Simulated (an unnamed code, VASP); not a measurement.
**Cross-check of SiGe between VASP and the unnamed code**

One calculation is typed for both programs; each brings its own data sets and cutoff. How far apart do they land? The cell is generated by rule, not measured, and may not be a known phase. The cell is taken from a series of runs on this material, whose earlier steps may have relaxed or scaled it; both programs get it as it stands.

Program: the unnamed code. Level of theory: plane waves, with VASP 6.6.1 beside it; single point at PBEsol. Results are calculated unless marked as measured.

The structure was built from a prototype and need not be the compound's stable phase.

### Step 1. Starting point

The structure is tetragonal, space group P4/nmm (No. 129). Conventional cell: a = 4.527 Å, b = 4.527 Å, c = 3.201 Å, α = 90.00°, β = 90.00°, γ = 90.00°. Nearest to Si lie 4 Ge at 2.47 Å. Nearest to Ge lie 4 Si at 2.47 Å. Farther neighbours are not listed.

Structure file:

```cif
data_structure
_symmetry_space_group_name_H-M 'P4/nmm:1'
_symmetry_Int_Tables_number 129
_cell_length_a 4.5269
_cell_length_b 4.5269
_cell_length_c 3.2010
_cell_angle_alpha 90.000
_cell_angle_beta 90.000
_cell_angle_gamma 90.000
_cell_volume 65.60
loop_
_atom_site_label
_atom_site_type_symbol
_atom_site_symmetry_multiplicity
_atom_site_Wyckoff_symbol
_atom_site_fract_x
_atom_site_fract_y
_atom_site_fract_z
_atom_site_occupancy
Si1 Si 2 a 0.50000 0.50000 0.00000 1
Ge1 Ge 2 c 0.00000 0.50000 0.31256 1
```

### Step 2. The unnamed code: single point, PBEsol

The unnamed code runs on its default PAW (the set named soft_2) files.

With cell and atoms fixed, the geometry can't cause a difference; cores, projectors, grids and the points listed under the comparison can.

Contents of input.yaml:

```yaml
crystal:
  lattice:
    - [-3.2009885226, 0.0, 0.0]
    - [0.0, -3.2009885226, -3.2009885226]
    - [0.0, -3.2009885226, 3.2009885226]
  atoms:
    - { symbol: Si, position: [0.0, 0.5, 0.5] }
    - { symbol: Si, position: [0.0, 0.0, 0.0] }
    - { symbol: Ge, position: [0.3125579034, 0.0, 0.5] }
    - { symbol: Ge, position: [0.6874420966, 0.5, 0.0] }
kpoints:
  mp_grid: { grid: [12, 8, 8] }
hamiltonian:
  xc: pbesol
scf:
  occupations: { method: methfessel_paxton, width: 0.15 }
output:
  forces: true
  stress: true
  eigenvalues: true
```

Started as:

```bash
> dft run input.yaml --threads 4 --pin off --max-ram 7168MiB --backend cpu --events-out ev --progress --plain --runs-dir out
```

Numbers of over 12 decimals in the logs are rounded to 6 here.

Log:

```text
Engine: dft, aarch64-unknown-linux-gnu
Pseudopotentials: kind: paw
Pseudopotential: Si, paw, valence charge 4, recommended cutoff 420 eV (normal), Si.paw
Pseudopotential: Ge, paw, valence charge 14, recommended cutoff 420 eV (normal), Ge.paw
Functional definition: PBEsol
  exchange = pbesol_x
  correlation = pbesol_c
Crystal: 4 atoms, lattice volume = 65.597 Å³
Basis set: ecut = 420 eV, 1275 PW (Γ), exchange–correlation on 48×64×64 points (8 copies of the dense FFT grid, shifted against one another)
Bands: 22, of which v1, the nominal top of the filled ones, is band 18 counted from 1 (17 counted from 0)
Symmetry: 16 space group operations
Space group: P4/nmm (ITA 129), of the structure as read, at distance tolerance 4.0e-5 Å
k-points: 105 of 768
Non-local potential: Si, projectors of the file, l = 0: 2, l = 1: 2, l = 2: 2
Non-local potential: Ge, projectors of the file, l = 0: 2, l = 1: 2, l = 2: 3, l = 3: 1
PAW form: soft (Blöchl's): semilocal exchange-correlation on the pseudo side does not see the compensation charge
PAW frozen core: Si, regenerated for the run's functional, and the local potential with it (the file was generated under x = pbe(κ = 0.804, μ = 0.219515), c = pbe(β = 0.066725))
PAW frozen core: Ge, regenerated for the run's functional, and the local potential with it (the file was generated under x = pbe(κ = 0.804, μ = 0.219515), c = pbe(β = 0.066725))
PAW one-centre angular grid: Si, 110 points (default); XC on 64 Gauss nodes
PAW one-centre angular grid: Ge, 590 points (default); XC on 64 Gauss nodes
Initial density: superposition of atomic densities (neutral atoms: chi_scale 0, normalization atom), corrected by the library's trained network
Initial wavefunctions: pseudopotential atomic-orbital guess
Functional: x = pbesol(κ = 0.804, μ = 0.123457), c = pbesol(β = 0.046)
SCF iter   1: F=—  HF=-9748.336130 eV  |F-HF|=—  |Δ(HF+E_count)|=         —  Δρ=2.51e-3  dr2=4.52e-3  ethr=1.77e-3  ⟨swp⟩=5.1  Hψ=10378  notcnv=0
preconditioner: auto → Kerker (q_TF=auto, 2.469 Å⁻¹)  [metal: Δε(μ)=0.072 eV  Ē_g=18.487 eV  σ=0.150 eV  W_gap=0.39  n_scr=18 (ndim 8)  ℏωp=27.5 eV  f_vac=0.000  D(μ)=0.93/eV (n_scr^D=4)]
SCF iter   2: F=—  HF=-9748.333974 eV  |F-HF|=—  |Δ(HF+E_count)|=   2.16e-3  S|Δr|=    0.00e0  Δρ=1.55e-3  dr2=1.82e-3  ethr=1.26e-5  ⟨swp⟩=1.4  Hψ=3656  notcnv=0
SCF iter   3: F=—  HF=-9748.333666 eV  |F-HF|=—  |Δ(HF+E_count)|=   3.08e-4  S|Δr|=    0.00e0  Δρ=6.14e-4  dr2=1.16e-4  ethr=5.05e-6  ⟨swp⟩=2.0  Hψ=4172  notcnv=0
SCF iter   4: F=—  HF=-9748.333481 eV  |F-HF|=—  |Δ(HF+E_count)|=   1.85e-4  S|Δr|=    0.00e0  Δρ=2.28e-4  dr2=2.08e-5  ethr=3.23e-7  ⟨swp⟩=2.0  Hψ=4084  notcnv=0
SCF iter   5: F=—  HF=-9748.333479 eV  |F-HF|=—  |Δ(HF+E_count)|=   1.73e-6  S|Δr|=    0.00e0  Δρ=6.00e-5  dr2=1.48e-6  ethr=5.78e-8  ⟨swp⟩=2.2  Hψ=4128  notcnv=0
SCF iter   6: F=-9748.333479 eV  HF=-9748.333479 eV  |F-HF|=2.47e-8  |Δ(HF+E_count)|=   6.23e-7  S|Δr|=    0.00e0  Δρ=7.00e-6  dr2=2.60e-8  ethr=2.78e-10  ⟨swp⟩=4.0  Hψ=10121  notcnv=0
SCF 1 converged in 6 iterations: F = -9748.333479 eV  dr2 = 2.60e-8
  greatest PAW one-centre occupation: 0.998 electrons in one spin orbital (limit 2), on the Ge atom at site 3 (counted from 0), in its partial waves of l = 2
SCF converged after 6 iterations
Stability not checked: this state was not tested for a lower state beside it, because cold or Methfessel-Paxton smearing, or corrected tetrahedra, fill the levels in a way that the test cannot read (fill_not_monotonic; see scf.lower_state_search)
Free energy (F): -9748.333479 eV
Harris-Foulkes:  -9748.333479 eV  (|F-HF|=2.47e-8)
Internal energy: -9748.335585 eV  (E = F + TS)
E sigma→0 (E₀):  -9748.334005 eV
Entropy (-TS):   0.002106 eV (0.527 meV/atom)
Fermi energy:    10.844903 eV
--- Per-component energies (eV) ---
  E_band       = -186.352829
  E_kinetic    = 306.350765
  E_local      = -4736.230947  (includes V_loc(G=0)·N_el)
  E_nonlocal   = 890.321571
  E_hartree    = 2102.960097
  E_xc         = -262.605894
  E_vxc        = -227.217238  (∫ρ·V_xc dr)
  E_paw        = -4952.332576  (= ΣΔE_a)
  E_vpaw       = -625.509476  (= ΣTr[D̂ρ^β])
  E_aug_tail   = 0.000567  (compensation charges beyond the density's cutoff)
  E_ewald      = -3098.698162
  E_core_change = 1.898994  (= ΣΔE_core)
  E_smearing   = 0.002106  (= −TS)
  E_closure    = 0.000000  (closes the sum)
  Σ components = -9748.333479   (vs F -9748.333479, Δ=0.00e0)
--- Forces (eV/Å), atoms counted from 1 ---
  atom   1  Si     0.00000000    -0.00000000     0.00000000
  atom   2  Si     0.00000000     0.00000000    -0.00000000
  atom   3  Ge    -0.53671479    -0.00000000     0.00000000
  atom   4  Ge     0.53671479     0.00000000    -0.00000000
  max |Σ_I F_I| component: 3.47e-18 eV/Å
--- Stress (GPa, compression-positive) ---
       -1.749777      -0.000000       0.000000
       -0.000000       9.181256       0.000000
       -0.000000       0.000000       9.181256
  P = ⅓ Tr σ = 5.5376 GPa (55.376 kbar)
--- Band table (eV; the first three rows and the last of 105) ---
  k-point 0: bands = [... 14 lower, 4.7352, 9.9110, 9.9110, 10.6050, 11.9185, 12.4384, 14.2025, 15.5722]
  k-point 1: bands = [... 14 lower, 6.1815, 8.7983, 9.4005, 11.3514, 12.0183, 13.0863, 14.8953, 15.2966]
  k-point 2: bands = [... 14 lower, 7.4715, 8.1193, 8.3860, 11.8844, 12.3144, 14.3125, 14.9893, 15.3756]
  k-point 104: bands = [... 14 lower, 5.6172, 5.6172, 5.9629, 5.9629, 15.0260, 15.0260, 16.8712, 16.8712]
```

Elapsed: 2.3 s, on 4 threads of Arm Neoverse V1, shared host.

In the SCF lines HF is the Harris–Foulkes energy and dr2 the Hartree energy of the density residual, in eV; the loop may stop once dr2 is under the threshold and the program's other checks hold. Hψ counts applications of the Hamiltonian.

The run ends at a pressure of 5.54 GPa, with forces up to 0.54 eV/Å.

### Step 3. VASP: single point, PBEsol

The same cell, functional, mesh and smearing now go to VASP, with its own data sets and cutoff.

Lines of VASP's logs that name or quote its potential files are left out.

Contents of INCAR:

```
SYSTEM = SiGe
PREC = Accurate
ENCUT = 500
EDIFF = 1E-06
NELM = 120
ISMEAR = 1
SIGMA = 0.15
LREAL = .FALSE.
ALGO = Normal
GGA = PS
NBANDS = 24
LORBIT = 11
LWAVE = .FALSE.
LCHARG = .FALSE.
ISIF = 2
LASPH = .TRUE.
GGA_COMPAT = .FALSE.
KPAR = 2
```

Contents of POSCAR:

```
SiGe
1.0
   -3.2009885226      0.0000000000      0.0000000000
    0.0000000000     -3.2009885226     -3.2009885226
    0.0000000000     -3.2009885226      3.2009885226
Si Ge
2 2
Direct
    0.0000000000      0.5000000000      0.5000000000
    0.0000000000      0.0000000000      0.0000000000
    0.3125579034      0.0000000000      0.5000000000
    0.6874420966      0.5000000000      0.0000000000
```

Contents of KPOINTS:

```
Automatic mesh
0
Gamma
12 8 8
0 0 0
```

PAW data sets: Si and Ge_d (PBE family, release 64).

Started as:

```bash
> mpirun -np 2 vasp_std
```

Log:

```text
[banner, memory and clock lines left out]
running    2 mpi-ranks, on    1 nodes
 distrk:  each k-point on    1 cores,    2 groups
 distr:  one band on    1 cores,    1 groups

 POSCAR found type information on POSCAR SiGe
 POSCAR found :  2 types and       4 ions
|                                                                             |
|               ----> ADVICE to this user running VASP <----                  |
|                                                                             |
|     You enforced a specific xc type in the INCAR file but a different       |
|     [... a line on the potential file left out ...]
|     I HOPE YOU KNOW WHAT YOU ARE DOING!                                     |
|                                                                             |

 LDA part: xc-table for (Slater+PW92), standard interpolation
 POSCAR, INCAR and KPOINTS ok, starting setup
 FFT: planning ... GRIDC
 FFT: planning ... GRID_SOFT
 FFT: planning ... GRID
 WAVECAR not read
 entering main loop
       N       E                     dE             d eps       ncg     rms          rms(c)
DAV:   1     0.247499350349E+03    0.24750E+03   -0.17372E+04  5896   0.346E+03
DAV:   2     0.174554097294E+02   -0.23004E+03   -0.22364E+03  5112   0.684E+02
DAV:   3    -0.186935211871E+02   -0.36149E+02   -0.35854E+02  6272   0.152E+02
DAV:   4    -0.198547581677E+02   -0.11612E+01   -0.11592E+01  5872   0.304E+01
DAV:   5    -0.198807295303E+02   -0.25971E-01   -0.25968E-01  6376   0.513E+00    0.483E+00
DAV:   6    -0.197653985257E+02    0.11533E+00   -0.75825E-02  7008   0.344E+00    0.269E+00
DAV:   7    -0.197172800277E+02    0.48118E-01   -0.85356E-02  6600   0.283E+00    0.224E-01
DAV:   8    -0.197167145415E+02    0.56549E-03   -0.12349E-02  6112   0.136E+00    0.109E-01
DAV:   9    -0.197166627268E+02    0.51815E-04   -0.65475E-04  6600   0.335E-01    0.586E-02
DAV:  10    -0.197166643181E+02   -0.15913E-05   -0.87849E-05  6648   0.136E-01    0.127E-02
DAV:  11    -0.197166613278E+02    0.29903E-05   -0.10326E-05  6592   0.339E-02    0.485E-03
DAV:  12    -0.197166612995E+02    0.28306E-07   -0.13922E-06  4080   0.138E-02
   1 F= -.19716661E+02 E0= -.19717361E+02  d E =0.209916E-02
```

OUTCAR, selected parts (step 3):

```text
ion  position               nearest neighbor table
   1  0.000  0.500  0.500-   3 2.47   4 2.47   4 2.47   3 2.47
   2  0.000  0.000  0.000-   3 2.47   4 2.47   3 2.47   4 2.47
   3  0.313  0.000  0.500-   1 2.47   2 2.47   2 2.47   1 2.47
   4  0.687  0.500  0.000-   1 2.47   2 2.47   1 2.47   2 2.47

  LATTYP: Found a simple tetragonal cell.
 ALAT       =     4.5268813817
 C/A-ratio  =     0.7071067812

 Subroutine GETGRP returns: Found 16 space group operations
 (whereof  8 operations were pure point group operations)

The static configuration has the point symmetry D_2d.
 The point group associated with its full space group is D_4h.

 Found    105 irreducible k-points:

   k-points           NKPTS =    105   k-points in BZ     NKDIM =    105   number of bands    NBANDS=     24

   dimension x,y,z NGX =    24 NGY =   36 NGZ =   36
   dimension x,y,z NGXF=    48 NGYF=   72 NGZF=   72

   ENCUT  =  500.0 eV  36.75 Ry    6.06 a.u.   5.84  8.25  8.25*2*pi/ulx,y,z

   NELECT =      36.0000    total number of electrons

 k-points in reciprocal lattice and weights: Automatic mesh
   0.00000000  0.00000000  0.00000000       0.001
   0.08333333  0.00000000  0.00000000       0.003
   0.16666667  0.00000000  0.00000000       0.003
   0.25000000  0.00000000  0.00000000       0.003
   0.33333333  0.00000000  0.00000000       0.003
   0.41666667  0.00000000  0.00000000       0.003
   0.50000000  0.00000000  0.00000000       0.001
   0.00000000  0.12500000  0.00000000       0.005
   0.08333333  0.12500000  0.00000000       0.010
[...]
0.41666667  0.50000000  0.50000000       0.003
   0.50000000  0.50000000  0.50000000       0.001

 average (electrostatic) potential at core
       1 -81.4685       2 -81.4685       3 -70.6552       4 -70.6552

 E-fermi :   8.1316

 k-point     1 :       0.0000    0.0000    0.0000
  band No.  band energies     occupation
    ...
     14       2.0183      2.00000
     15       2.0183      2.00000
     16       7.1963      2.00000
     17       7.1963      2.00000
     18       7.8988      2.05059
     19       9.2066     -0.00000
     20       9.7223     -0.00000
     21      11.4962      0.00000
     22      12.8647      0.00000
     23      13.7648      0.00000
    ...

 k-point     2 :       0.0833    0.0000    0.0000
  band No.  band energies     occupation
    ...
     14       2.1118      2.00000
     15       2.1118      2.00000
     16       6.8189      2.00000
     17       7.2529      2.00000
     18       7.2529      2.00000
     19       8.8624     -0.00000
     20      11.1289     -0.00000
     21      11.5815      0.00000
     22      12.1554      0.00000
     23      13.1067      0.00000
    ...

 k-point     3 :       0.1667    0.0000    0.0000
  band No.  band energies     occupation
    ...
     14       2.3897      2.00000
     15       2.3897      2.00000
     16       5.1726      2.00000
     17       7.3956      2.00000
     18       7.3956      2.00000
     19       8.9441     -0.00000
     20      10.7549     -0.00000
     21      10.9303     -0.00000
     22      11.8339      0.00000
     23      12.8663      0.00000
    ...

  Total       -0.6958480      3.7811866      3.7811866     -0.0000000      0.0000000      0.0000000
  in kB      -16.9958390     92.3541352     92.3541352     -0.0000000      0.0000000      0.0000000
  external PRESSURE =      55.9041438 kB  Pullay stress =       0.0000000 kB

  energy-cutoff  :      500.00
  volume of cell :       65.60
      direct lattice vectors                 reciprocal lattice vectors
    -3.200988523  0.000000000  0.000000000    -0.312403494  0.000000000  0.000000000
     0.000000000 -3.200988523 -3.200988523     0.000000000 -0.156201747 -0.156201747
     0.000000000 -3.200988523  3.200988523     0.000000000 -0.156201747  0.156201747

 POSITION                                       TOTAL-FORCE (eV/Angst)
 -----------------------------------------------------------------------------------
      0.00000     -3.20099      0.00000         0.000000     -0.000000     -0.000000
      0.00000      0.00000      0.00000         0.000000     -0.000000     -0.000000
     -1.00049     -1.60049      1.60049        -0.535316     -0.000000     -0.000000
     -2.20049     -1.60049     -1.60049         0.535316      0.000000      0.000000
 -----------------------------------------------------------------------------------
    total drift:                               -0.000000     -0.000000      0.000000

  FREE ENERGIE OF THE ION-ELECTRON SYSTEM (eV)
  ---------------------------------------------------
  free  energy   TOTEN  =       -19.7166612995 eV

  energy  without entropy=      -19.7187604584  energy(sigma->0) =      -19.71736102

 total charge
# of ion       s       p       d       tot
------------------------------------------
    1        0.844   0.740   0.000   1.584
    2        0.844   0.740   0.000   1.584
    3        1.184   1.167  10.059  12.410
    4        1.184   1.167  10.059  12.410
--------------------------------------------------
tot          4.055   3.815  20.117  27.988

[... 3 further parts left out ...]
```

The PAW data sets were made with PBE, which is usual practice but a small mismatch for other functionals.

### Step 4. Comparison

Known differences besides the PAW data sets themselves: the cutoff is 420 eV in the unnamed code and 500 eV in VASP; the unnamed code makes its cores anew for this functional, VASP keeps those of its PBE data sets. Total energies have different zeros and are not compared.

Compared:

```tsv
quantity	unnamed code	VASP	difference
pressure (GPa)	5.54	5.59	-0.05
```

Forces (eV/Å; atoms numbered as in POSCAR):

```tsv
atom	unnamed code x, y, z	VASP x, y, z
Si1	0.000, 0.000, 0.000	0.000, 0.000, 0.000
Si2	0.000, 0.000, 0.000	0.000, 0.000, 0.000
Ge3	-0.537, 0.000, 0.000	-0.535, 0.000, 0.000
Ge4	0.537, 0.000, 0.000	0.535, 0.000, 0.000
```

The forces differ by 0.6 meV/Å r.m.s., which is 0.3 % of the r.m.s. force of 0.22 eV/Å (both taken over all components).

### Step 5. The unnamed code: single point, PBEsol

With cell and atoms fixed, the geometry can't cause a difference; cores, projectors, grids and the points listed under the comparison can.

The cell is taken from a series of runs on this material, whose earlier steps may have relaxed or scaled it; both programs get it as it stands.

Contents of input.yaml:

```yaml
crystal:
  lattice:
    - [-3.2009885226, 0.0, 3.2009885226]
    - [-3.2009885226, 3.2009885226, 0.0]
    - [-6.4019770452, -3.2009885226, -3.2009885226]
  atoms:
    - { symbol: Si, position: [0.7536073248, 0.7536073248, 0.7391780255] }
    - { symbol: Si, position: [0.4963926752, 0.4963926752, 0.5108219745] }
    - { symbol: Si, position: [0.2463926752, 0.2463926752, 0.2608219745] }
    - { symbol: Si, position: [0.0036073248, 0.0036073248, -0.0108219745] }
    - { symbol: Ge, position: [0.8785250559, 0.8785250559, 0.3644248322] }
    - { symbol: Ge, position: [0.625, 0.625, 0.125] }
    - { symbol: Ge, position: [0.3714749441, 0.3714749441, 0.8855751678] }
    - { symbol: Ge, position: [0.125, 0.125, 0.625] }
kpoints:
  mp_grid: { grid: [9, 9, 8] }
hamiltonian:
  xc: pbesol
scf:
  occupations: { method: methfessel_paxton, width: 0.15 }
output:
  forces: true
  stress: true
  eigenvalues: true
```

Started as:

```bash
> dft run input.yaml --threads 4 --pin off --max-ram 7168MiB --backend cpu --events-out ev --progress --plain --runs-dir out
```

Log:

```text
[...]
k-point 0: bands = [... 32 lower, 8.5179, 8.5181, 8.8402, 8.8416, 8.8623, 10.3015, 10.5151, 10.5230, ... 4 higher]
  k-point 1: bands = [... 32 lower, 8.2555, 8.2558, 9.1884, 9.1893, 9.5806, 9.7946, 10.3698, 10.3707, ... 4 higher]
  k-point 2: bands = [... 32 lower, 8.2586, 8.3331, 8.8401, 9.7333, 9.7340, 9.9940, 9.9949, 11.0336, ... 4 higher]
  k-point 184: bands = [... 32 lower, 8.8573, 9.0079, 11.7686, 12.0603, 12.1757, 12.2265, 12.3729, 12.4241, ... 4 higher]
[key lines of the parts left out:]
SCF converged after 7 iterations
Free energy (F): -19496.768806 eV
Fermi energy:    10.972173 eV
P = ⅓ Tr σ = 0.1364 GPa (1.364 kbar)
```

It took 18 s on 4 threads of Arm Neoverse V1, shared host.

The run ends at a pressure of 0.14 GPa, with forces up to 0.15 eV/Å.

(Part 1 of 2 ends here.)

[Lines on the potential files, build, host, timing and source positions are cut from VASP's logs without a mark.]

[Logs are printed without paths, hosts, clocks, repeated set-up lines and the standing remarks that a program may print on its own settings, such as how far it seeks lower states.]

[Hosts, paths, dates, database ids (printed as entryN), source tags and the programs' standing remarks are cut or masked in the printed files.]
